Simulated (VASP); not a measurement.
# HfPt3 (Pm-3m) in VASP: single point with r2SCAN

Aim: the single point of HfPt3 with r2SCAN.

Everything below comes from runs of VASP 6.6.1. Logs are shortened: lines on timing, memory, paths and dates and some standing lists are left out, and cuts for length are marked.

### 1 The cell of the first run

It takes space group Pm-3m (No. 221, cubic). Conventional cell: a = 4.011 Å, b = 4.011 Å, c = 4.011 Å, α = 90.00°, β = 90.00°, γ = 90.00°. Within 3.7 Å of Hf (site symmetry m-3m) lie 12 Pt at 2.84 Å. Pt (site symmetry 4/mmm) has 4 Hf at 2.84 Å and 8 Pt at 2.84 Å within 3.7 Å.

### 2 Single point, r2SCAN

File POSCAR:

```
HfPt3
1.0
    4.0110510000      0.0000000000      0.0000000000
    0.0000000000      4.0110510000      0.0000000000
    0.0000000000      0.0000000000      4.0110510000
Hf Pt
1 3
Direct
    0.0000000000      0.0000000000      0.0000000000
    0.0000000000      0.5000000000      0.5000000000
    0.5000000000      0.0000000000      0.5000000000
    0.5000000000      0.5000000000      0.0000000000
```

File INCAR.step1:

```
ALGO     = Normal         # electronic algorithm
EDIFF    = 1E-5           # SCF threshold, eV
ENCUT    = 550            # plane-wave cutoff, eV
GGA      = PE             # functional
GGA_COMPAT= False        
ISMEAR   = -5             # smearing method
LASPH    = True           # aspherical terms in the spheres
LCHARG   = False          # write CHGCAR
LREAL    = False          # projectors in reciprocal space
LWAVE    = True           # write WAVECAR
NBANDS   = 28             # bands
NELM     = 120            # most SCF steps
PREC     = Accurate       # precision mode
SIGMA    = 0.1            # smearing width, eV
```

File INCAR.step2:

```
ALGO     = Normal         # electronic algorithm
EDIFF    = 1E-6           # SCF threshold, eV
ENCUT    = 550            # plane-wave cutoff, eV
GGA_COMPAT= False        
ISIF     = 2              # what is computed and relaxed
ISMEAR   = -5             # smearing method
ISTART   = 1            
LASPH    = True           # aspherical terms in the spheres
LCHARG   = False          # write CHGCAR
LMIXTAU  = True         
LREAL    = False          # projectors in reciprocal space
LWAVE    = False          # write WAVECAR
METAGGA  = R2SCAN         # meta-GGA
NBANDS   = 28             # bands
NELM     = 120            # most SCF steps
PREC     = Accurate       # precision mode
SIGMA    = 0.1            # smearing width, eV
```

File KPOINTS:

```
k-points
0
Gamma
  6 6 6
```

Potentials or basis: VASP PAW PBE potentials, release 64 (Hf_pv, Pt).

On the command line:

```bash
$ cat potpaw_PBE.64/Hf_pv/POTCAR potpaw_PBE.64/Pt/POTCAR > POTCAR
$ cp INCAR.step1 INCAR
$ mpirun -np 1 vasp_std > vasp.out
$ cp INCAR.step2 INCAR
$ mpirun -np 1 vasp_std > vasp.out
```

OUTCAR:

```text
EDIFF = 1E-6
   ENCUT = 550
   ISIF = 2
   ISMEAR = -5
   ISTART = 1
   LASPH = True
   LREAL = False
   METAGGA = R2SCAN
   NELM = 120
   PREC = Accurate

 ion  position               nearest neighbor table
   1  0.000  0.000  0.000-   2 2.84   3 2.84   4 2.84   2 2.84   3 2.84   2 2.84   4 2.84   2 2.84
                             3 2.84   4 2.84   3 2.84   4 2.84
   2  0.000  0.500  0.500-   1 2.84   3 2.84   4 2.84   1 2.84   4 2.84   1 2.84   3 2.84   1 2.84
                             3 2.84   4 2.84   4 2.84   3 2.84
   3  0.500  0.000  0.500-   1 2.84   2 2.84   4 2.84   1 2.84   4 2.84   2 2.84   4 2.84   4 2.84
                             1 2.84   2 2.84   1 2.84   2 2.84
   4  0.500  0.500  0.000-   1 2.84   2 2.84   3 2.84   2 2.84   3 2.84   1 2.84   3 2.84   3 2.84
                             1 2.84   2 2.84   2 2.84   1 2.84

  LATTYP: Found a simple cubic cell.
 ALAT       =     4.0110510000

  Lattice vectors:

 A1 = (   4.0110510000,   0.0000000000,   0.0000000000)
 A2 = (   0.0000000000,   4.0110510000,   0.0000000000)
 A3 = (   0.0000000000,   0.0000000000,   4.0110510000)

Analysis of symmetry for initial positions (statically):
=====================================================================
 Subroutine PRICEL returns:
 Original cell was already a primitive cell.

 Routine SETGRP: Setting up the symmetry group for a
 simple cubic supercell.

 Subroutine GETGRP returns: Found 48 space group operations
 (whereof 48 operations were pure point group operations)
 out of a pool of 48 trial point group operations.

The static configuration has the point symmetry O_h .

Analysis of symmetry for dynamics (positions and initial velocities):
=====================================================================
 Subroutine PRICEL returns:
 Original cell was already a primitive cell.

 Routine SETGRP: Setting up the symmetry group for a
 simple cubic supercell.

 Subroutine GETGRP returns: Found 48 space group operations
 (whereof 48 operations were pure point group operations)
 out of a pool of 48 trial point group operations.

The dynamic configuration has the point symmetry O_h .

 Subroutine INISYM returns: Found 48 space group operations
 (whereof 48 operations are pure point group operations),
[... 91 lines left out ...]
   ISPIN  =      1    spin polarized calculation?
   LNONCOLLINEAR =      F non collinear calculations
   LSORBIT =      F    spin-orbit coupling
   LASPH  =      T    aspherical Exc in radial PAW
   ENCUT  =  550.0 eV  40.42 Ry    6.36 a.u.   7.67  7.67  7.67*2*pi/ulx,y,z
   NELM   =    120;   NELMIN=  2; NELMDL=  0     # of ELM steps
   EDIFF  = 0.1E-05   stopping-criterion for ELM
   LREAL  =      F    real-space projection
   EDIFFG = 0.1E-04   stopping-criterion for IOM
   NSW    =      0    number of steps for IOM
   IBRION =     -1    ionic relax: 0-MD 1-quasi-New 2-CG
   NFREE  =      0    steps in history (QN), initial steepest desc. (CG)
   ISIF   =      2    stress and relaxation
   ISYM   =      2    0-nonsym 1-usesym 2-fastsym
   POTIM  = 0.5000    time-step for ionic-motion
   TEBEG  =    0.0;   TEEND  =   0.0 temperature during run
   PSTRESS=    0.0 pullay stress
   NELECT =      40.0000    total number of electrons
   NUPDOWN=      -1.0000    fix difference up-down
   EMIN   =  10.00;   EMAX   =-10.00  energy-range for DOS
   EFERMI =   0.00;   METHOD = LEGACY
   ISMEAR =    -5;   SIGMA  =   0.10  broadening in eV -4-tet -1-fermi 0-gaus
   EFERMI_NEDOS =   21; number of points for ismear=-14 and -15
   IALGO  =     38    algorithm
   IMIX   =      4    mixing-type and parameters
     AMIX     =   0.40;   BMIX     =  1.00
     AMIX_MAG =   1.60;   BMIX_MAG =  1.00
  volume/ion in A,a.u.               =      16.13       108.87
  Fermi-wavevector in a.u.,A,eV,Ry     =   1.395843  2.637761 26.509296  1.948378
  Thomas-Fermi vector in A             =   2.519256
   LORBIT       =      0    0 simple, 1 ext, 2 COOP (PROOUT), +10 PAW based schemes
   METAGGA = R2SCAN    functional components
   LHFCALC =     F    Hartree Fock is set to
   AEXX    =    0.0000 exact exchange contribution
   IVDW    =     0    specifies the selected vdW correction
   LEPSILON=     F    determine dielectric tensor
   LRPA    =     F    only Hartree local field effects (RPA)
 non-spin polarized calculation
 Fermi weights with tetrahedron method with Bloechl corrections
  energy-cutoff  :      550.00
  volume of cell :       64.53
 maximum number of plane-waves:      1924
 NGX is ok and might be reduce to    32
   NGX = 15   NGY = 15   NGZ = 15

 number of electron      40.0000011 magnetization

 Free energy of the ion-electron system (eV)
  ---------------------------------------------------
  ext. energy  EPLUGINS =         0.00000000
  ---------------------------------------------------
  free energy    TOTEN  =      -204.32466282 eV

  energy without entropy =     -204.32466282  energy(sigma->0) =     -204.32466282

 E-fermi :  10.2505     XC(G=0): -14.1526

 val. band max:        9.8772615069   @ k =   0.1667   0.0000   0.0000
 cond. band min:      10.6068843796   @ k =   0.5000   0.5000   0.3333
 fundamental gap:      0.7296228727
 Fermi energy:        10.2504512242

 k-point     1 :       0.0000    0.0000    0.0000
  band No.  band energies     occupation
      1     -22.7654      2.00000
      2     -22.7654      2.00000
      3     -22.7654      2.00000
      4      -0.4399      2.00000
      5       2.7170      2.00000
      6       2.7170      2.00000
[... 609 lines left out ...]
     27      14.1262      0.00000
     28      18.1480      0.00000

------------------------ aborting loop because EDIFF is reached ----------------------------------------

  FORCE on cell =-STRESS in cart. coord.  units (eV):
  Direction    XX          YY          ZZ          XY          YZ          ZX
  --------------------------------------------------------------------------------------
  -------------------------------------------------------------------------------------
  Total       -0.5826295     -0.5826295     -0.5826295     -0.0000000     -0.0000000      0.0000000
  in kB      -14.4653357    -14.4653357    -14.4653357     -0.0000000     -0.0000000      0.0000000
  external PRESSURE =     -14.4653357 kB  Pullay stress =       0.0000000 kB

 VOLUME and BASIS-vectors are now :
 -----------------------------------------------------------------------------
  energy-cutoff  :      550.00
  volume of cell :       64.53
      direct lattice vectors                 reciprocal lattice vectors
     4.011051000  0.000000000  0.000000000     0.249311215  0.000000000  0.000000000
     0.000000000  4.011051000  0.000000000     0.000000000  0.249311215  0.000000000
     0.000000000  0.000000000  4.011051000     0.000000000  0.000000000  0.249311215

 POSITION                                       TOTAL-FORCE (eV/Angst)
 -----------------------------------------------------------------------------------
      0.00000      0.00000      0.00000         0.000000      0.000000      0.000000
      0.00000      2.00553      2.00553         0.000000      0.000000      0.000000
      2.00553      0.00000      2.00553         0.000000      0.000000      0.000000
      2.00553      2.00553      0.00000         0.000000      0.000000      0.000000
 -----------------------------------------------------------------------------------
    total drift:                                0.000000     -0.000000     -0.000000

  FREE ENERGIE OF THE ION-ELECTRON SYSTEM (eV)
  ---------------------------------------------------
  free  energy   TOTEN  =      -204.3246628246 eV

  energy  without entropy=     -204.3246628246  energy(sigma->0) =     -204.32466282
```

OSZICAR.step1:

```text
N       E                     dE             d eps       ncg     rms          rms(c)
DAV:   1     0.231539584099E+03    0.23154E+03   -0.21274E+04  1120   0.145E+03
DAV:   2    -0.254623519109E+02   -0.25700E+03   -0.24647E+03  1272   0.334E+02
DAV:   3    -0.341513292574E+02   -0.86890E+01   -0.85762E+01  1284   0.529E+01
DAV:   4    -0.342365200449E+02   -0.85191E-01   -0.85096E-01  1248   0.558E+00
DAV:   5    -0.342374530463E+02   -0.93300E-03   -0.93187E-03  1260   0.585E-01    0.599E+01
DAV:   6    -0.328995783403E+02    0.13379E+01   -0.27462E+00  1200   0.105E+01    0.322E+01
DAV:   7    -0.326216128311E+02    0.27797E+00   -0.11378E+00  1172   0.557E+00    0.108E+01
DAV:   8    -0.325791018925E+02    0.42511E-01   -0.24661E-01  1196   0.289E+00    0.241E+00
DAV:   9    -0.325667307022E+02    0.12371E-01   -0.59936E-02  1256   0.150E+00    0.158E+00
DAV:  10    -0.325665141639E+02    0.21654E-03   -0.10005E-03  1284   0.171E-01    0.235E-01
DAV:  11    -0.325665182456E+02   -0.40817E-05   -0.27443E-05  1064   0.304E-02
   1 F= -.32566518E+02 E0= -.32566518E+02  d E =0.000000E+00
```

Run time: 91 s. Hardware: 1 thread of Intel Xeon 8481C, shared host; peak memory 0.2 GiB.

What came out:

```
Free energy            : -204.3247 eV
Pressure               : -1.4 GPa
Band gap on the k mesh : zero (bands 20 and 21 overlap by 2.14 eV)
```

Caveat: the PAW data sets were made with another functional, which shifts forces and pressure a little; spin-orbit coupling is left out, which moves the levels of the heavy elements; tetrahedron occupations give inexact forces and stress in metals.

The gap in the log of VASP goes by the Fermi energy; the results here count the filled bands.